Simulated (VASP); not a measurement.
Method: PBE GGA, VASP's PBE PAW potentials (set 64) (plane waves; VASP).

VASP input:

### POSCAR
```
Cu3Au
7.650
  0.5000000000   0.0000000000   0.0000000000
  0.0000000000   0.5000000000   0.0000000000
  0.0000000000   0.0000000000   0.5000000000
Cu Au
3 1
direct
  0.0000000000   0.5000000000   0.5000000000
  0.5000000000   0.0000000000   0.5000000000
  0.5000000000   0.5000000000   0.0000000000
  0.0000000000   0.0000000000   0.0000000000
```

**INCAR**
```
SYSTEM  =  Cu3Au
PREC  =  Accurate; ENCUT  =  400; LREAL  =  .False.
LASPH  =  .True.
EDIFF  =  1E-6; NELM  =  100; ALGO  =  Normal
IMIX  =  4; AMIX  =  0.6; BMIX  =  3.0
LMAXMIX  =  6
ISMEAR  =  1; SIGMA  =  0.1
GGA  =  PE
ISIF  =  2
LWAVE  =  .False.; LCHARG  =  .False.
```

File KPOINTS:
```
kpoints
0
Gamma
7 7 7
```

POTCAR, in this order: Cu Au (PBE.64 set). Program: vasp_std.

The run wrote:

OSZICAR:
```
       N       E                     dE             d eps       ncg     rms          rms(c)
DAV:   1     0.328189236245E+03    0.32819E+03   -0.17373E+04  1072   0.223E+03
DAV:   2     0.144794298161E+02   -0.31371E+03   -0.30560E+03  1046   0.407E+02
DAV:   3    -0.161061878128E+02   -0.30586E+02   -0.29190E+02  1316   0.163E+02
DAV:   4    -0.171271661247E+02   -0.10210E+01   -0.10052E+01  1424   0.317E+01
DAV:   5    -0.171414822864E+02   -0.14316E-01   -0.14305E-01  1470   0.307E+00    0.146E+01
DAV:   6    -0.160145021004E+02    0.11270E+01   -0.27641E+01  1146   0.118E+02    0.771E+00
DAV:   7    -0.146421624950E+02    0.13723E+01   -0.79777E+00  1220   0.868E+01    0.350E+00
DAV:   8    -0.145889514113E+02    0.53211E-01   -0.84062E-01  1342   0.820E+00    0.260E+00
DAV:   9    -0.145843450597E+02    0.46064E-02   -0.21263E-02  1380   0.206E+00    0.228E+00
DAV:  10    -0.145660876577E+02    0.18257E-01   -0.45239E-02  1602   0.426E+00    0.737E-01
DAV:  11    -0.145636116046E+02    0.24761E-02   -0.33225E-02  1536   0.398E+00    0.416E-01
DAV:  12    -0.145622626935E+02    0.13489E-02   -0.76528E-03  1614   0.193E+00    0.106E-01
DAV:  13    -0.145623703955E+02   -0.10770E-03   -0.10874E-03  1556   0.295E-01    0.934E-02
DAV:  14    -0.145622716753E+02    0.98720E-04   -0.33263E-04  1526   0.248E-01    0.359E-02
DAV:  15    -0.145622702710E+02    0.14044E-05   -0.60008E-05  1616   0.974E-02    0.120E-02
DAV:  16    -0.145622704360E+02   -0.16503E-06   -0.85087E-06  1176   0.538E-02
   1 F= -.14562270E+02 E0= -.14561535E+02  d E =-.220760E-02
```

File OUTCAR:
```
------------------------ aborting loop because EDIFF is reached ----------------------------------------
  FORCE on cell =-STRESS in cart. coord.  units (eV):
  Direction    XX          YY          ZZ          XY          YZ          ZX
  --------------------------------------------------------------------------------------
  Total       -1.6393747     -1.6393747     -1.6393747      0.0000000      0.0000000     -0.0000000
  in kB      -46.9347470    -46.9347470    -46.9347470      0.0000000      0.0000000     -0.0000000
  external PRESSURE =     -46.9347470 kB  Pullay stress =       0.0000000 kB
  volume of cell :       55.96
      direct lattice vectors                 reciprocal lattice vectors
     3.825000000  0.000000000  0.000000000     0.261437908  0.000000000  0.000000000
     0.000000000  3.825000000  0.000000000     0.000000000  0.261437908  0.000000000
     0.000000000  0.000000000  3.825000000     0.000000000  0.000000000  0.261437908
  FREE ENERGIE OF THE ION-ELECTRON SYSTEM (eV)
  ---------------------------------------------------
  free  energy   TOTEN  =       -14.5622704360 eV

  energy  without entropy=      -14.5600628403  energy(sigma->0) =      -14.56153457
```
(Selected blocks of OUTCAR.)

File OUTCAR:
```
 val. band max:        7.3037721776   @ k =   0.4286   0.4286   0.1429

 cond. band min:       7.3766136835   @ k =   0.2857   0.2857   0.0000


 Fermi energy:         7.3436262715

 k-point     1 :       0.0000    0.0000    0.0000
  band No.  band energies     occupation
      1      -1.6696      2.00000
      2       1.5076      2.00000
      3       1.5076      2.00000
      4       2.2588      2.00000
      5       2.2588      2.00000
      6       2.2588      2.00000
      7       3.2338      2.00000
      8       4.5351      2.00000
      9       4.5351      2.00000
     10       4.5351      2.00000
     11       5.3064      2.00000
     12       5.3064      2.00000
     13       5.8563      2.00000
     14       5.8657      2.00000
     15       5.8657      2.00000
     16       5.9822      2.00000
     17       5.9822      2.00000
     18       5.9822      2.00000
     19       6.0857      2.00000
     20       6.0857      2.00000
     21       6.0857      2.00000
     22       8.8128     -0.00000
     23       8.8128     -0.00000
     24       8.8128     -0.00000
     25      13.0466      0.00000
     26      14.4933      0.00000

 k-point     2 :       0.1429    0.0000    0.0000
  band No.  band energies     occupation
      1      -1.4363      2.00000
      2       1.5903      2.00000
      3       1.6107      2.00000
      4       2.3025      2.00000
      5       2.3105      2.00000
      6       2.3105      2.00000
      7       3.2875      2.00000
      8       4.4789      2.00000
      9       4.5771      2.00000
     10       4.5771      2.00000
     11       5.2302      2.00000
     12       5.3326      2.00000
     13       5.6487      2.00000
     14       5.6487      2.00000
     15       5.7743      2.00000
     16       5.7799      2.00000
     17       5.8343      2.00000
     18       5.9234      2.00000
     19       5.9234      2.00000
     20       5.9824      2.00000
     21       6.0855      2.00000
     22       7.5626     -0.00827
...
```

Unless said otherwise, spin-orbit coupling is left out, though it shifts the bands of the heavy elements here.

The compound is Cu3Au in the L1_2 structure. The cell was not relaxed at this level. The run is one of a series of settings (AMIX = 0.6, BMIX = 3.0, IMIX = 4 against the base run), some of them coarse on purpose.
